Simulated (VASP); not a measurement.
Output of a VASP run:

File OSZICAR:
```
...
   4 F= -.16577977E+02 E0= -.16577977E+02  d E =-.113719E+00
       N       E                     dE             d eps       ncg     rms          rms(c)
DAV:   1    -0.242349034092E+02   -0.95505E-03   -0.49855E-01  1502   0.559E+00    0.603E-01
DAV:   2    -0.242324638746E+02    0.24395E-02   -0.20198E-02  1782   0.167E+00    0.348E-01
DAV:   3    -0.242305220924E+02    0.19418E-02   -0.13534E-03  2322   0.524E-01    0.826E-02
DAV:   4    -0.242304586031E+02    0.63489E-04   -0.47046E-04  1929   0.200E-01    0.195E-02
DAV:   5    -0.242304604445E+02   -0.18414E-05   -0.44575E-05  1628   0.618E-02    0.653E-03
DAV:   6    -0.242304602104E+02    0.23406E-06   -0.17521E-06  1122   0.187E-02
   5 F= -.16580100E+02 E0= -.16580100E+02  d E =-.212259E-02
       N       E                     dE             d eps       ncg     rms          rms(c)
DAV:   1    -0.242292158117E+02    0.12446E-02   -0.32335E-01  1488   0.451E+00    0.486E-01
DAV:   2    -0.242276297526E+02    0.15861E-02   -0.13118E-02  1796   0.135E+00    0.280E-01
DAV:   3    -0.242263726561E+02    0.12571E-02   -0.87530E-04  2302   0.421E-01    0.669E-02
DAV:   4    -0.242263304067E+02    0.42249E-04   -0.30445E-04  1938   0.163E-01    0.156E-02
DAV:   5    -0.242263316789E+02   -0.12722E-05   -0.28875E-05  1628   0.494E-02    0.522E-03
DAV:   6    -0.242263315558E+02    0.12318E-06   -0.10081E-06  1010   0.155E-02
   6 F= -.16580593E+02 E0= -.16580593E+02  d E =-.261578E-02
       N       E                     dE             d eps       ncg     rms          rms(c)
DAV:   1    -0.242512395186E+02   -0.24908E-01   -0.28346E-01  1488   0.512E+00    0.575E-01
DAV:   2    -0.242473314902E+02    0.39080E-02   -0.17999E-02  1727   0.147E+00    0.251E-01
DAV:   3    -0.242465616566E+02    0.76983E-03   -0.62216E-04  1916   0.652E-01    0.121E-01
DAV:   4    -0.242463667222E+02    0.19493E-03   -0.38707E-04  2331   0.247E-01    0.170E-02
DAV:   5    -0.242463677844E+02   -0.10622E-05   -0.45341E-05  1782   0.109E-01    0.624E-03
DAV:   6    -0.242463681671E+02   -0.38274E-06   -0.40384E-06  1493   0.400E-02
   7 F= -.16581260E+02 E0= -.16581260E+02  d E =-.667366E-03
       N       E                     dE             d eps       ncg     rms          rms(c)
DAV:   1    -0.242500326035E+02   -0.36648E-02   -0.91607E-03  1502   0.920E-01    0.104E-01
DAV:   2    -0.242499043544E+02    0.12825E-03   -0.58299E-04  1749   0.264E-01    0.451E-02
DAV:   3    -0.242498794408E+02    0.24914E-04   -0.20124E-05  1931   0.117E-01    0.218E-02
DAV:   4    -0.242498729934E+02    0.64474E-05   -0.12616E-05  2301   0.443E-02    0.307E-03
DAV:   5    -0.242498729764E+02    0.16953E-07   -0.11906E-06   865   0.199E-02
   8 F= -.16581290E+02 E0= -.16581290E+02  d E =-.696720E-03
       N       E                     dE             d eps       ncg     rms          rms(c)
DAV:   1    -0.242376166630E+02    0.12256E-01   -0.39239E-01  1488   0.545E+00    0.440E-01
DAV:   2    -0.242362367533E+02    0.13799E-02   -0.19821E-02  1719   0.130E+00    0.178E-01
DAV:   3    -0.242358545343E+02    0.38222E-03   -0.33913E-04  1869   0.602E-01    0.933E-02
DAV:   4    -0.242357415927E+02    0.11294E-03   -0.25730E-04  2339   0.231E-01    0.175E-02
DAV:   5    -0.242357421542E+02   -0.56152E-06   -0.43474E-05  1929   0.127E-01    0.597E-03
DAV:   6    -0.242357423193E+02   -0.16510E-06   -0.36969E-06  1270   0.405E-02
   9 F= -.16581811E+02 E0= -.16581811E+02  d E =-.521210E-03
```

File OUTCAR:
```
------------------------ aborting loop because EDIFF is reached ----------------------------------------
  FORCE on cell =-STRESS in cart. coord.  units (eV):
  Direction    XX          YY          ZZ          XY          YZ          ZX
  --------------------------------------------------------------------------------------
  Total        7.6272747      7.6272747      7.7016016     -0.0000000      0.0000000      0.0000000
  in kB      199.3034541    199.3034541    201.2456427     -0.0000000      0.0000000      0.0000000
  external PRESSURE =      -0.0491497 kB  Pullay stress =     200.0000000 kB
  volume of cell :       61.31
      direct lattice vectors                 reciprocal lattice vectors
     4.472526903  0.000000000  0.000000000     0.223587252  0.000000000  0.000000000
    -0.000000000  4.472526903  0.000000000    -0.000000000  0.223587252  0.000000000
     0.000000000  0.000000000  3.065202877     0.000000000  0.000000000  0.326242680
 POSITION                                       TOTAL-FORCE (eV/Angst)
 -----------------------------------------------------------------------------------
     -0.00000      0.00000      0.00000        -0.000000      0.000000     -0.000000
      2.23626      2.23626      1.53260        -0.000000      0.000000     -0.000000
      1.35326      1.35326      0.00000         0.001497      0.001497      0.000000
      3.58952      0.88300      1.53260         0.001497     -0.001497     -0.000000
      0.88300      3.58952      1.53260        -0.001497      0.001497     -0.000000
      3.11927      3.11927      0.00000        -0.001497     -0.001497     -0.000000
 -----------------------------------------------------------------------------------
    total drift:                                0.000000      0.000000     -0.000000
  FREE ENERGIE OF THE ION-ELECTRON SYSTEM (eV)
  ---------------------------------------------------
  free  energy   TOTEN  =       -24.2357423193 eV

  energy  without entropy=      -24.2357423193  energy(sigma->0) =      -24.23574232
  enthalpy is  TOTEN    =       -16.5818109974 eV   P V=        7.6539313219

 reached required accuracy - stopping structural energy minimisation
```
(Selected blocks of OUTCAR.)

### POSCAR
```
ZnF2
1
    4.5809560699     0.0000000000     0.0000000000
    0.0000000000     4.5809560699     0.0000000000
    0.0000000000     0.0000000000     3.0905967339
Zn F
2 4
Direct
  0.0000000000   0.0000000000   0.0000000000
  0.5000000000   0.5000000000   0.5000000000
  0.3022188737   0.3022188737   0.0000000000
  0.8022188737   0.1977811263   0.5000000000
  0.1977811263   0.8022188737   0.5000000000
  0.6977811263   0.6977811263   0.0000000000
```

Problem. Reconstruct the remaining input files.

Solution. Several could match; the one computed here: the input of the run itself, PBEsol GGA, plane waves, VASP's PBE PAW potentials (set 64).

### INCAR
```
SYSTEM = ZnF2
PREC = Accurate; ENCUT = 620; LREAL = F
LASPH = T
EDIFF = 1E-6; NELM = 100; ALGO = Normal
LMAXMIX = 4
ISMEAR = 0; SIGMA = 0.05
GGA = PS
IBRION = 2; NSW = 40; ISIF = 3
EDIFFG = -0.02; PSTRESS = 200
LWAVE = F; LCHARG = F
```

### KPOINTS
```
Automatic mesh
0
Gamma
5 5 7
0 0 0
```

POTCAR, in this order: Zn F (PBE.64 set). Program: vasp_std.

Energy and stress use the plane-wave basis of the starting cell.

The compound is ZnF2 in the rutile structure. This run relaxes it under an external pressure of 20 GPa. Symmetry was kept, so distortions that lower it aren't found.
